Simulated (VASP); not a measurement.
All values below come from r2SCAN meta-GGA, VASP's PBE PAW potentials (set 64) (plane waves; VASP).

The input files of a VASP run:

### POSCAR
```
LiCl
1
    0.0000000000     2.5458048417     2.5458048417
    2.5458048417     0.0000000000     2.5458048417
    2.5458048417     2.5458048417     0.0000000000
Li Cl
1 1
Direct
 -0.0098200772  -0.0098200772   0.0098200772
  0.5000000000   0.5000000000   0.5000000000
```

KPOINTS:
```
kpoints
0
G
 8 8 8
```

**INCAR**
```
SYSTEM = LiCl
PREC = Accurate
ENCUT = 600
EDIFF = 1E-7
NELM = 100
ALGO = Normal
LREAL = .FALSE.
LASPH = .TRUE.
ISMEAR = 0
SIGMA = 0.05
METAGGA = R2SCAN
LMIXTAU = .TRUE.
LWAVE = .FALSE.
LCHARG = .FALSE.
ISIF = 2
```

POTCAR, in this order: Li_sv Cl (PBE.64 set). Program: vasp_std.

The resulting files:

### OSZICAR
```
       N       E                     dE             d eps       ncg     rms          rms(c)
DAV:   1     0.422283372525E+02    0.42228E+02   -0.47294E+03  1062   0.116E+03
DAV:   2    -0.121664126397E+02   -0.54395E+02   -0.52884E+02  1381   0.183E+02
DAV:   3    -0.145204119629E+02   -0.23540E+01   -0.23515E+01  1377   0.448E+01
DAV:   4    -0.145750035323E+02   -0.54592E-01   -0.54494E-01  1594   0.667E+00
DAV:   5    -0.145755403044E+02   -0.53677E-03   -0.53673E-03  1452   0.609E-01    0.261E+00
DAV:   6    -0.125186500946E+02    0.20569E+01   -0.64286E-01  1546   0.810E+00    0.285E+00
DAV:   7    -0.125322391335E+02   -0.13589E-01   -0.23843E-01  1365   0.564E+00    0.373E-01
DAV:   8    -0.126058649368E+02   -0.73626E-01   -0.19768E-01  1063   0.549E+00    0.901E-01
DAV:   9    -0.125488444496E+02    0.57020E-01   -0.65451E-02  1128   0.387E+00    0.790E-01
DAV:  10    -0.125623130362E+02   -0.13469E-01   -0.16951E-02  1364   0.167E+00    0.138E-01
DAV:  11    -0.125882666287E+02   -0.25954E-01   -0.16166E-02  1062   0.208E+00    0.555E-02
DAV:  12    -0.125850115117E+02    0.32551E-02   -0.33608E-03  1240   0.850E-01    0.180E-01
DAV:  13    -0.125884875343E+02   -0.34760E-02   -0.36288E-03  1087   0.874E-01    0.165E-02
DAV:  14    -0.125887146943E+02   -0.22716E-03   -0.24542E-04  1114   0.243E-01    0.130E-02
DAV:  15    -0.125887366915E+02   -0.21997E-04   -0.27109E-05  1228   0.778E-02    0.860E-03
DAV:  16    -0.125887186727E+02    0.18019E-04   -0.55752E-06  1223   0.402E-02    0.160E-03
DAV:  17    -0.125887066993E+02    0.11973E-04   -0.10507E-06  1163   0.165E-02    0.237E-03
DAV:  18    -0.125887133199E+02   -0.66206E-05   -0.85592E-07  1179   0.156E-02    0.791E-04
DAV:  19    -0.125887152374E+02   -0.19175E-05   -0.19116E-07  1104   0.706E-03    0.420E-04
DAV:  20    -0.125887160364E+02   -0.79901E-06   -0.39076E-08  1137   0.335E-03    0.383E-04
DAV:  21    -0.125887149261E+02    0.11104E-05   -0.30255E-08   618   0.269E-03    0.150E-04
DAV:  22    -0.125887155521E+02   -0.62601E-06   -0.12580E-08   557   0.202E-03    0.945E-05
DAV:  23    -0.125887152516E+02    0.30046E-06   -0.21067E-09   546   0.669E-04    0.545E-05
DAV:  24    -0.125887153070E+02   -0.55417E-07   -0.48145E-09   546   0.118E-03
   1 F= -.12588715E+02 E0= -.12588715E+02  d E =-.325798E-17
```

**OUTCAR**
```
------------------------ aborting loop because EDIFF is reached ----------------------------------------
  FORCE on cell =-STRESS in cart. coord.  units (eV):
  Direction    XX          YY          ZZ          XY          YZ          ZX
  --------------------------------------------------------------------------------------
  Total       -0.0328128     -0.0328128     -0.0091156      0.0000000     -0.0000000      0.0000000
  in kB       -1.5931195     -1.5931195     -0.4425773      0.0000000     -0.0000000      0.0000000
  external PRESSURE =      -1.2096055 kB  Pullay stress =       0.0000000 kB
  volume of cell :       33.00
      direct lattice vectors                 reciprocal lattice vectors
     0.000000000  2.545804842  2.545804842    -0.196401543  0.196401543  0.196401543
     2.545804842  0.000000000  2.545804842     0.196401543 -0.196401543  0.196401543
     2.545804842  2.545804842  0.000000000     0.196401543  0.196401543 -0.196401543
 POSITION                                       TOTAL-FORCE (eV/Angst)
 -----------------------------------------------------------------------------------
      2.54580      2.54580      5.04161         0.000000      0.000000      0.045113
      2.54580      2.54580      2.54580         0.000000      0.000000     -0.045113
 -----------------------------------------------------------------------------------
    total drift:                               -0.000001     -0.000001      0.002259
  FREE ENERGIE OF THE ION-ELECTRON SYSTEM (eV)
  ---------------------------------------------------
  free  energy   TOTEN  =       -12.5887153070 eV

  energy  without entropy=      -12.5887153070  energy(sigma->0) =      -12.58871531
```
(Selected blocks of OUTCAR.)

OUTCAR:
```
 val. band max:        0.3598785986   @ k =   0.0000   0.0000   0.0000

 cond. band min:       7.8056266482   @ k =   0.0000   0.0000   0.0000


 Fermi energy:         0.6402436272

 k-point     1 :       0.0000    0.0000    0.0000
  band No.  band energies     occupation
      1     -44.4233      2.00000
      2     -13.7045      2.00000
      3       0.3567      2.00000
      4       0.3599      2.00000
      5       0.3599      2.00000
      6       7.8056      0.00000
      7      13.0284      0.00000
      8      13.0284      0.00000
      9      13.0414      0.00000

 k-point     2 :       0.1250    0.0000    0.0000
  band No.  band energies     occupation
      1     -44.4231      2.00000
      2     -13.6235      2.00000
      3      -0.1761      2.00000
      4       0.3123      2.00000
      5       0.3144      2.00000
      6       8.2530      0.00000
      7      12.3110      0.00000
      8      13.0161      0.00000
      9      13.0302      0.00000

 k-point     3 :       0.2500    0.0000    0.0000
  band No.  band energies     occupation
      1     -44.4221      2.00000
      2     -13.4166      2.00000
      3      -1.2703      2.00000
      4       0.2081      2.00000
      5       0.2104      2.00000
      6       8.5496      0.00000
      7      11.9259      0.00000
      8      11.9322      0.00000
      9      12.3535      0.00000

 k-point     4 :       0.3750    0.0000    0.0000
  band No.  band energies     occupation
      1     -44.4211      2.00000
      2     -13.1915      2.00000
      3      -2.2102      2.00000
      4       0.1111      2.00000
      5       0.1136      2.00000
      6       8.1437      0.00000
      7      11.0039      0.00000
      8      11.0089      0.00000
      9      13.8347      0.00000

 k-point     5 :       0.5000    0.0000    0.0000
  band No.  band energies     occupation
      1     -44.4207      2.00000
      2     -13.0920      2.00000
      3      -2.5729      2.00000
...
```

The compound is LiCl in the rock salt structure. This cell was strained or had an atom moved on purpose.
